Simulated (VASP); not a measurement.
Consider the following.

```
CELL_PARAMETERS angstrom
     11.56740     0.00000     0.00000
      0.00000    11.56740     0.00000
      0.00000     0.00000    11.56740
ATOMIC_POSITIONS crystal
  Ge 0.50000 0.00000 0.00000
  Ge 0.62500 0.12500 0.12500
  Ge 0.75000 0.25000 0.00000
  Ge 0.87500 0.37500 0.12500
  Ge 0.75000 0.00000 0.25000
  Ge 0.87500 0.12500 0.37500
  Ge 0.00000 0.00000 0.00000
  Ge 0.12500 0.12500 0.12500
  Ge 0.25000 0.25000 0.00000
  Ge 0.37500 0.37500 0.12500
  Ge 0.50000 0.50000 0.00000
  Ge 0.62500 0.62500 0.12500
  Ge 0.75000 0.75000 0.00000
  Ge 0.87500 0.87500 0.12500
  Ge 0.25000 0.00000 0.25000
  Ge 0.37500 0.12500 0.37500
  Ge 0.49925 0.24703 0.24732
  Ge 0.74732 0.50312 0.25167
  Ge 0.87500 0.62500 0.37500
  Ge 0.50000 0.00000 0.50000
  Ge 0.62500 0.12500 0.62500
  Ge 0.74624 0.24782 0.49583
  Ge 0.87500 0.37500 0.62500
  Ge 0.75000 0.00000 0.75000
  Ge 0.87500 0.12500 0.87500
  Ge 0.00000 0.50000 0.00000
  Ge 0.12500 0.62500 0.12500
  Ge 0.25000 0.75000 0.00000
  Ge 0.37500 0.87500 0.12500
  Ge 0.00000 0.25000 0.25000
  Ge 0.12500 0.37500 0.37500
  Ge 0.25000 0.50000 0.25000
  Ge 0.37500 0.62500 0.37500
  Ge 0.50000 0.75000 0.25000
  Ge 0.62500 0.87500 0.37500
  Ge 0.00000 0.00000 0.50000
  Ge 0.12500 0.12500 0.62500
  Ge 0.25000 0.25000 0.50000
  Ge 0.37500 0.37500 0.62500
  Ge 0.62500 0.62500 0.62500
  Ge 0.75000 0.75000 0.50000
  Ge 0.87500 0.87500 0.62500
  Ge 0.25000 0.00000 0.75000
  Ge 0.37500 0.12500 0.87500
  Ge 0.50000 0.25000 0.75000
  Ge 0.62500 0.37500 0.87500
  Ge 0.75000 0.50000 0.75000
  Ge 0.87500 0.62500 0.87500
  Ge 0.00000 0.75000 0.25000
  Ge 0.12500 0.87500 0.37500
  Ge 0.00000 0.50000 0.50000
  Ge 0.12500 0.62500 0.62500
  Ge 0.25000 0.75000 0.50000
  Ge 0.37500 0.87500 0.62500
  Ge 0.00000 0.25000 0.75000
  Ge 0.12500 0.37500 0.87500
  Ge 0.25000 0.50000 0.75000
  Ge 0.37500 0.62500 0.87500
  Ge 0.50000 0.75000 0.75000
  Ge 0.62500 0.87500 0.87500
  Ge 0.00000 0.75000 0.75000
  Ge 0.12500 0.87500 0.87500
  Sb 0.49751 0.50113 0.49692
```
Cell charge -2.

Calculation: PBE GGA, VASP's PBE PAW potentials (set 64) (plane waves; VASP). Numerical set-up: PREC = Normal, LREAL = Auto, ISYM = 0, NELECT = 255.0, EDIFF = 1E-5, 400 eV cut-off, 1×1×1 Γ-centred mesh, Gaussian smearing of 0.050 eV, potentials Ge Sb. Starting moments (MAGMOM): 63*0.0159. The cell's moment is fixed (NUPDOWN = 1).

The cell is charged, with a uniform compensating background. The supercell is sampled at Γ alone, which is coarse: total energies, pressure and levels can be off, energies of defects by several tenths of an eV.

### Question
The ions are relaxed. Which structure does the run end with?

### Answer

```
CELL_PARAMETERS angstrom
     11.56740     0.00000     0.00000
      0.00000    11.56740     0.00000
      0.00000     0.00000    11.56740
ATOMIC_POSITIONS crystal
  Ge 0.49835 0.00108 0.00072
  Ge 0.62559 0.12695 0.12711
  Ge 0.74933 0.25073 0.00076
  Ge 0.87249 0.37459 0.12752
  Ge 0.74943 0.00028 0.25031
  Ge 0.87236 0.12725 0.37415
  Ge 0.00011 0.99979 0.99952
  Ge 0.12341 0.12518 0.12495
  Ge 0.24991 0.24838 0.00055
  Ge 0.37728 0.37500 0.12619
  Ge 0.50069 0.49930 0.00034
  Ge 0.62456 0.62273 0.12648
  Ge 0.75146 0.74962 0.00063
  Ge 0.87509 0.87602 0.12471
  Ge 0.24980 0.00102 0.24838
  Ge 0.37722 0.12625 0.37528
  Ge 0.50567 0.25666 0.25681
  Ge 0.74238 0.49412 0.25739
  Ge 0.87331 0.62267 0.37527
  Ge 0.50060 0.00012 0.49932
  Ge 0.62455 0.12656 0.62233
  Ge 0.74231 0.25736 0.49346
  Ge 0.87323 0.37516 0.62215
  Ge 0.75143 0.00124 0.74975
  Ge 0.87482 0.12519 0.87630
  Ge 0.99866 0.50151 0.00101
  Ge 0.12540 0.62498 0.12475
  Ge 0.24932 0.75056 0.99990
  Ge 0.37465 0.87475 0.12471
  Ge 0.99919 0.25074 0.25066
  Ge 0.12561 0.37454 0.37449
  Ge 0.24948 0.49926 0.24899
  Ge 0.37246 0.62743 0.37078
  Ge 0.50031 0.75077 0.24909
  Ge 0.62539 0.87443 0.37446
  Ge 0.99872 0.00126 0.50139
  Ge 0.12531 0.12496 0.62492
  Ge 0.24954 0.24931 0.49935
  Ge 0.37255 0.37108 0.62739
  Ge 0.62908 0.62753 0.62724
  Ge 0.75087 0.75080 0.49943
  Ge 0.87506 0.87479 0.62513
  Ge 0.24919 0.99996 0.75027
  Ge 0.37470 0.12484 0.87415
  Ge 0.50052 0.24932 0.75046
  Ge 0.62543 0.37447 0.87450
  Ge 0.75061 0.49922 0.75028
  Ge 0.87494 0.62490 0.87414
  Ge 0.99904 0.74963 0.24834
  Ge 0.12381 0.87587 0.37457
  Ge 0.99951 0.49925 0.49909
  Ge 0.12278 0.62463 0.62472
  Ge 0.24830 0.75118 0.50286
  Ge 0.37507 0.87671 0.62467
  Ge 0.99874 0.24847 0.74952
  Ge 0.12377 0.37465 0.87570
  Ge 0.24839 0.50303 0.75145
  Ge 0.37516 0.62468 0.87707
  Ge 0.49682 0.75124 0.75138
  Ge 0.62534 0.87585 0.87567
  Ge 0.99985 0.75058 0.75052
  Ge 0.12503 0.87487 0.87479
  Sb 0.52132 0.47882 0.47854
```
Cell charge -2. The cell ends with 1.00 μB, on the first 30 sites 0.01 0.01 0.01 0.01 0.01 0.01 0.01 0.01 0.01 0.01 0.01 0.01 0.01 0.01 0.01 0.01 0.01 0.01 0.01 0.01 0.01 0.01 0.01 0.01 0.01 0.01 0.01 0.01 0.01 0.01 μB.

### Question
How much energy does the relaxation gain?

### Answer
The energy (σ→0) changes by -9.7 meV/atom, in 17 ionic steps.

The cell is a supercell with a defect, built from Ge (diamond): Sb_Ge-vac_Ge, charge -2. The unpaired electron is spread over the whole cell (about 0.01 μB on each site) and not bound at the defect, so the relaxed structure isn't that of a localised -2 state.
